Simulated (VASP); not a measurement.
Consider the following.

```
CELL_PARAMETERS angstrom
      0.00000     1.78672     1.78672
      1.78672     0.00000     1.78672
      1.78672     1.78672     0.00000
ATOMIC_POSITIONS crystal
  C  0.00000 0.00000 0.00000
  C  0.25000 0.25000 0.25000
```

The numbers are results of PBE GGA, VASP's PBE PAW potentials (set 64) (plane waves; VASP), not measurements. Run with 600 eV cut-off, 14×14×14 Γ-centred mesh, Gaussian smearing of 0.050 eV, potentials C.

Each row applies one change to this cell, which was relaxed at other settings and keeps the small stress of the first row; at a fixed cut-off the stress holds a Pulay part, so it need not integrate to ΔE exactly. Stress is in GPa, positive when the cell is compressed; gaps are those on the k-mesh, and 0.00 means metallic.

```tsv
change	ΔE (meV/atom)	σxx	σyy	σzz	largest shear component, with its sign (GPa)	largest force (eV/Å)	gap (eV)
none	0.0	-0.68	-0.68	-0.68	0.00	0.000	4.12
isotropic strain of +0.5 %	1.7	-6.98	-6.98	-6.98	0.00	0.000	4.08
isotropic strain of -0.5 %	1.7	6.01	6.01	6.01	0.00	0.000	4.15
isotropic strain of +1.0 %	6.8	-12.90	-12.90	-12.90	0.00	0.000	4.05
isotropic strain of -1.0 %	___	___	___	___	___	___	___
isotropic strain of +1.5 %	15.1	-18.46	-18.46	-18.46	0.00	0.000	4.02
isotropic strain of -1.5 %	16.3	20.65	20.65	20.65	0.00	0.000	4.22
isotropic strain of +2.0 %	26.4	-23.68	-23.68	-23.68	0.00	0.000	3.99
isotropic strain of -2.0 %	29.4	28.65	28.65	28.65	0.00	0.000	4.25
isotropic strain of +2.5 %	40.7	-28.58	-28.58	-28.58	0.00	0.000	3.96
isotropic strain of -2.5 %	___	___	___	___	___	___	___
isotropic strain of +3.0 %	57.9	-33.16	-33.16	-33.16	0.00	0.000	3.92
isotropic strain of -3.0 %	68.1	46.09	46.09	46.09	0.00	0.000	4.32
```

Question: Complete the blanks.

Answer: 
- isotropic strain of -2.5 %, ΔE (meV/atom): 46.6
- isotropic strain of -2.5 %, σxx: 37.12
- isotropic strain of -2.5 %, σyy: 37.12
- isotropic strain of -2.5 %, σzz: 37.12
- isotropic strain of -2.5 %, largest shear component, with its sign (GPa): 0.00
- isotropic strain of -2.5 %, largest force (eV/Å): 0.000
- isotropic strain of -2.5 %, gap (eV): 4.29
- isotropic strain of -1.0 %, ΔE (meV/atom): 7.2
- isotropic strain of -1.0 %, σxx: 13.11
- isotropic strain of -1.0 %, σyy: 13.11
- isotropic strain of -1.0 %, σzz: 13.11
- isotropic strain of -1.0 %, largest shear component, with its sign (GPa): 0.00
- isotropic strain of -1.0 %, largest force (eV/Å): 0.000
- isotropic strain of -1.0 %, gap (eV): 4.18

Failed runs are left out, and for metals the shear rows, which the mesh's noise covers.

The compound is C in the diamond structure.
